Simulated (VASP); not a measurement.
Output of a VASP run:

File OUTCAR:
```
 ion  position               nearest neighbor table
   1  0.000  0.000  0.000-   2 2.19   2 2.19   2 2.19   2 2.19   2 2.19   2 2.19
   2  0.500  0.500  0.500-   1 2.19   1 2.19   1 2.19   1 2.19   1 2.19   1 2.19
  LATTYP: Found a face centered cubic cell.
 ALAT       =     4.3773494266
 Subroutine PRICEL returns:
 Original cell was already a primitive cell.
 Subroutine GETGRP returns: Found 48 space group operations
The static configuration has the point symmetry O_h .
The dynamic configuration has the point symmetry O_h .
The overall configuration has the point symmetry O_h .
 Subroutine INISYM returns: Found 48 space group operations
 Subroutine IBZKPT returns following result:
 Found     84 irreducible k-points:

 Following reciprocal coordinates:
            Coordinates               Weight
  0.000000  0.000000  0.000000      1.000000
  0.076923  0.000000  0.000000      8.000000
  0.153846  0.000000  0.000000      8.000000
  0.230769  0.000000  0.000000      8.000000
  0.307692  0.000000  0.000000      8.000000
  0.384615  0.000000  0.000000      8.000000
  0.461538  0.000000  0.000000      8.000000
  0.076923  0.076923  0.000000      6.000000
  0.153846  0.076923  0.000000     24.000000
  0.230769  0.076923  0.000000     24.000000
  0.307692  0.076923  0.000000     24.000000
  0.384615  0.076923  0.000000     24.000000
  0.461538  0.076923  0.000000     24.000000
 -0.461538  0.076923  0.000000     24.000000
 -0.384615  0.076923  0.000000     24.000000
 -0.307692  0.076923  0.000000     24.000000
 -0.230769  0.076923  0.000000     24.000000
 -0.153846  0.076923  0.000000     24.000000
 -0.076923  0.076923  0.000000     12.000000
  0.153846  0.153846  0.000000      6.000000
  0.230769  0.153846  0.000000     24.000000
  0.307692  0.153846  0.000000     24.000000
  0.384615  0.153846  0.000000     24.000000
  0.461538  0.153846  0.000000     24.000000
 -0.461538  0.153846  0.000000     24.000000
 -0.384615  0.153846  0.000000     24.000000
 -0.307692  0.153846  0.000000     24.000000
 -0.230769  0.153846  0.000000     24.000000
 -0.153846  0.153846  0.000000     12.000000
  0.230769  0.230769  0.000000      6.000000
  0.307692  0.230769  0.000000     24.000000
  0.384615  0.230769  0.000000     24.000000
  0.461538  0.230769  0.000000     24.000000
 -0.461538  0.230769  0.000000     24.000000
 -0.384615  0.230769  0.000000     24.000000
 -0.307692  0.230769  0.000000     24.000000
 -0.230769  0.230769  0.000000     12.000000
  0.307692  0.307692  0.000000      6.000000
  0.384615  0.307692  0.000000     24.000000
  0.461538  0.307692  0.000000     24.000000
   k-points           NKPTS =     84   k-points in BZ     NKDIM =     84   number of bands    NBANDS=     26
   number of dos      NEDOS =    301   number of ions     NIONS =      2
   total plane-waves  NPLWV =  13824
   dimension x,y,z NGX =    24 NGY =   24 NGZ =   24
   dimension x,y,z NGXF=    48 NGYF=   48 NGZF=   48
   ions per type =               1   1
   PREC   = accura    normal or accurate (medium, high low for compatibility)
   ISTART =      0    job   : 0-new  1-cont  2-samecut
   ICHARG =      2    charge: 1-file 2-atom 10-const
   ISPIN  =      1    spin polarized calculation?
   LNONCOLLINEAR =      T non collinear calculations
   LSORBIT =      T    spin-orbit coupling
   INIWAV =      1    electr: 0-lowe 1-rand  2-diag
   ENCUT  =  520.0 eV  38.22 Ry    6.18 a.u.   5.76  5.76  5.76*2*pi/ulx,y,z
   NELM   =    100;   NELMIN=  2; NELMDL= -5     # of ELM steps
   EDIFF  = 0.1E-05   stopping-criterion for ELM
   LREAL  =      F    real-space projection
   NLSPLINE    = F    spline interpolate recip. space projectors
   LMAXMIX     =    4 max onsite mixed and CHGCAR
   VOSKOWN=      0    Vosko Wilk Nusair interpolation
   EDIFFG = 0.1E-04   stopping-criterion for IOM
   NSW    =      0    number of steps for IOM
   NBLOCK =      1;   KBLOCK =      1    inner block; outer block
...
```

### OSZICAR
```
       N       E                     dE             d eps       ncg     rms          rms(c)
DAV:   1     0.201560320582E+03    0.20156E+03   -0.10041E+04  4368   0.147E+03
DAV:   2    -0.923893146967E+01   -0.21080E+03   -0.20442E+03  5046   0.561E+02
DAV:   3    -0.243494674093E+02   -0.15111E+02   -0.14684E+02  7640   0.127E+02
DAV:   4    -0.252092875008E+02   -0.85982E+00   -0.85153E+00  6816   0.235E+01
DAV:   5    -0.252359653591E+02   -0.26678E-01   -0.26638E-01  7062   0.403E+00    0.128E+01
DAV:   6    -0.221085767954E+02    0.31274E+01   -0.14068E+01  6436   0.375E+01    0.439E+00
DAV:   7    -0.220121763224E+02    0.96400E-01   -0.10155E+00  7172   0.106E+01    0.295E+00
DAV:   8    -0.219922161549E+02    0.19960E-01   -0.14560E-01  6038   0.368E+00    0.504E-01
DAV:   9    -0.219919485664E+02    0.26759E-03   -0.20330E-02  7632   0.133E+00    0.417E-01
DAV:  10    -0.219919150511E+02    0.33515E-04   -0.17704E-03  6022   0.554E-01    0.189E-01
DAV:  11    -0.219919020517E+02    0.12999E-04   -0.49504E-04  5368   0.261E-01    0.280E-02
DAV:  12    -0.219918929278E+02    0.91239E-05   -0.47991E-05  6454   0.113E-01    0.247E-02
DAV:  13    -0.219918926051E+02    0.32271E-06   -0.15388E-06  4882   0.124E-02
   1 F= -.21991893E+02 E0= -.21991634E+02  d E =-.517426E-03  mag=    -0.0000    -0.0000     0.0000
       N       E                     dE             ncg
```

### OUTCAR
```
------------------------ aborting loop because EDIFF is reached ----------------------------------------
  FORCE on cell =-STRESS in cart. coord.  units (eV):
  Direction    XX          YY          ZZ          XY          YZ          ZX
  --------------------------------------------------------------------------------------
  Total        0.0011727      0.0011727      0.0011727      0.0000000      0.0000000     -0.0000000
  in kB        0.0896031      0.0896031      0.0896031      0.0000000      0.0000000     -0.0000000
  external PRESSURE =       0.0896031 kB  Pullay stress =       0.0000000 kB
  volume of cell :       20.97
      direct lattice vectors                 reciprocal lattice vectors
     0.000000000  2.188674713  2.188674713    -0.228448749  0.228448749  0.228448749
     2.188674713  0.000000000  2.188674713     0.228448749 -0.228448749  0.228448749
     2.188674713  2.188674713  0.000000000     0.228448749  0.228448749 -0.228448749
  FREE ENERGIE OF THE ION-ELECTRON SYSTEM (eV)
  ---------------------------------------------------
  free  energy   TOTEN  =       -21.9918926051 eV

  energy  without entropy=      -21.9913751795  energy(sigma->0) =      -21.99163389

 Ion:    1  E_soc:     -0.1669549

 Ion:    2  E_soc:     -0.0001799
```
(Selected blocks of OUTCAR.)

**POSCAR**
```
NbN
1
    0.0000000000     2.1886747133     2.1886747133
    2.1886747133    -0.0000000000     2.1886747133
    2.1886747133     2.1886747133     0.0000000000
Nb N
1 1
Direct
  1.0000000000   0.0000000000   0.0000000000
  0.5000000000   0.5000000000   0.5000000000
```

Problem. Reconstruct the remaining input files.

Solution. This is not unique; one that fits is the input of the run itself, PBEsol GGA with spin-orbit coupling, plane waves, VASP's PBE PAW potentials (set 64).

INCAR:
```
EDIFF = 1E-6
MAGMOM = 0 0 0 0 0 0
LASPH = T
LREAL = F   # projection in real space or not
ALGO = Normal   # blocked Davidson
LCHARG = F
PREC = Accurate
ENCUT = 520
NELM = 100   # most electronic steps
LWAVE = F
ISMEAR = 0   # Gaussian
SYSTEM = NbN
LSORBIT = T
SIGMA = 0.05   # width (eV)
LMAXMIX = 4
GGA = PS
GGA_COMPAT = F
```

KPOINTS:
```
Automatic mesh
0
Gamma
13 13 13
0 0 0
```

File KPOINTS_OPT:
```
k-points along high-symmetry lines
8
Line-mode
Reciprocal
  0.000000   0.000000   0.000000 ! GAMMA
  0.500000   0.000000   0.500000 ! X

  0.500000   0.000000   0.500000 ! X
  0.625000   0.250000   0.625000 ! U

  0.375000   0.375000   0.750000 ! K
  0.000000   0.000000   0.000000 ! GAMMA

  0.000000   0.000000   0.000000 ! GAMMA
  0.500000   0.500000   0.500000 ! L

  0.500000   0.500000   0.500000 ! L
  0.500000   0.250000   0.750000 ! W

  0.500000   0.250000   0.750000 ! W
  0.500000   0.000000   0.500000 ! X
```

POTCAR, in this order: Nb_sv N (PBE.64 set). Program: vasp_ncl.

The compound is NbN in the rock salt structure, the cubic δ form, which competes with hexagonal ones. It was relaxed first. VASP warned that the highest band is occupied, so more bands are needed.
